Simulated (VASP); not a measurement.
Level of theory: PBE GGA with D4 dispersion, VASP's PBE PAW potentials (set 64) (plane waves; VASP 6.6.1).

VASP ran on this input.

### KPOINTS
```
k-points along high-symmetry lines
10
Line-mode
Reciprocal
  0.000000   0.000000   0.000000 ! GAMMA
  0.500000  -0.000000   0.000000 ! M

  0.500000  -0.000000   0.000000 ! M
  0.333333   0.333333   0.000000 ! K

  0.333333   0.333333   0.000000 ! K
  0.000000   0.000000   0.000000 ! GAMMA

  0.000000   0.000000   0.000000 ! GAMMA
  0.000000   0.000000   0.500000 ! A

  0.000000   0.000000   0.500000 ! A
  0.500000  -0.000000   0.500000 ! L

  0.500000  -0.000000   0.500000 ! L
  0.333333   0.333333   0.500000 ! H

  0.333333   0.333333   0.500000 ! H
  0.000000   0.000000   0.500000 ! A

  0.500000  -0.000000   0.500000 ! L
  0.500000  -0.000000   0.000000 ! M

  0.333333   0.333333   0.500000 ! H
  0.333333   0.333333   0.000000 ! K
```

File POSCAR:
```
WC
1
    1.4531726761    -2.5169689819     0.0000000000
    1.4531726761     2.5169689819    -0.0000000000
    0.0000000000     0.0000000000     2.8345185835
W C
1 1
Direct
  0.0000000000   0.0000000000   1.0000000000
  0.3333330000   0.6666670000   0.5000000000
```

INCAR:
```
SYSTEM  =  WC
PREC  =  Accurate; ENCUT  =  520; LREAL  =  .FALSE.
LASPH  =  .TRUE.; ICHARG  =  11
EDIFF  =  1E-7; NELM  =  100; ALGO  =  Normal
LMAXMIX  =  6
ISMEAR  =  0; SIGMA  =  0.05
GGA  =  PE; IVDW  =  13
LWAVE  =  .FALSE.; LCHARG  =  .FALSE.; LORBIT  =  11
```

POTCAR, in this order: W_sv C (PBE.64 set). Program: vasp_std. Read from the step before: CHGCAR.

The resulting files:

**OSZICAR**
```
       N       E                     dE             d eps       ncg     rms          rms(c)
DAV:   1     0.113557726758E+03    0.11356E+03   -0.10042E+04  2348   0.155E+03
DAV:   2    -0.178978190473E+02   -0.13146E+03   -0.12753E+03  2650   0.382E+02
DAV:   3    -0.214300670542E+02   -0.35322E+01   -0.34747E+01  2803   0.580E+01
DAV:   4    -0.214652644533E+02   -0.35197E-01   -0.35148E-01  2628   0.600E+00
DAV:   5    -0.214655781033E+02   -0.31365E-03   -0.31364E-03  2710   0.583E-01
DAV:   6    -0.214655832484E+02   -0.51451E-05   -0.51447E-05  2640   0.753E-02
DAV:   7    -0.214655833652E+02   -0.11678E-06   -0.11845E-06  2782   0.108E-02
DAV:   8    -0.214655833695E+02   -0.42855E-08   -0.27381E-08  1764   0.170E-03
   1 F= -.22441248E+02 E0= -.22440417E+02  d E =-.166201E-02
```

### OUTCAR
```
 val. band max:       11.3442784846   @ k =   0.0000   0.0000   0.1667

 cond. band min:      11.3756029384   @ k =   0.5000   0.0000   0.5000



 k-point     1 :       0.0000    0.0000    0.0000
  band No.  band energies     occupation
      1     -62.9166      2.00000
      2     -26.8931      2.00000
      3     -26.7965      2.00000
      4     -26.7965      2.00000
      5      -3.3647      2.00000
      6       6.7730      2.00000
      7       7.7497      2.00000
      8       7.7497      2.00000
      9      11.1878      2.00000
     10      14.3283      0.00000
     11      14.3283      0.00000
     12      16.7230      0.00000
     13      16.7230      0.00000

 k-point     2 :       0.0556    0.0000    0.0000
  band No.  band energies     occupation
      1     -62.9148      2.00000
      2     -26.8898      2.00000
      3     -26.8224      2.00000
      4     -26.8024      2.00000
      5      -3.2831      2.00000
      6       6.8037      2.00000
      7       7.6292      2.00000
      8       7.8259      2.00000
      9      10.9307      2.00000
     10      14.2986      0.00000
     11      14.6129      0.00000
     12      16.5490      0.00000
     13      16.6643      0.00000

 k-point     3 :       0.1111    0.0000    0.0000
  band No.  band energies     occupation
      1     -62.9098      2.00000
      2     -26.8966      2.00000
      3     -26.8802      2.00000
      4     -26.8192      2.00000
      5      -3.0445      2.00000
      6       6.7755      2.00000
      7       7.4298      2.00000
      8       8.0488      2.00000
      9      10.3535      2.00000
     10      14.2143      0.00000
     11      15.2618      0.00000
     12      16.0981      0.00000
     13      16.5044      0.00000

 k-point     4 :       0.1667    0.0000    0.0000
  band No.  band energies     occupation
      1     -62.9020      2.00000
      2     -27.0087      2.00000
      3     -26.8655      2.00000
      4     -26.8448      2.00000
...
```

The density is held fixed in this step, so its total energy and stress have no physical meaning. Unless said otherwise, spin-orbit coupling is left out, though it shifts the bands of the heavy elements here.

The compound is WC in the hexagonal wc structure (P-6m2). It was relaxed first. It is a metal: the "val. band max" and "cond. band min" in OUTCAR are only the sampled levels just below and above the Fermi level, not the edges of a gap.
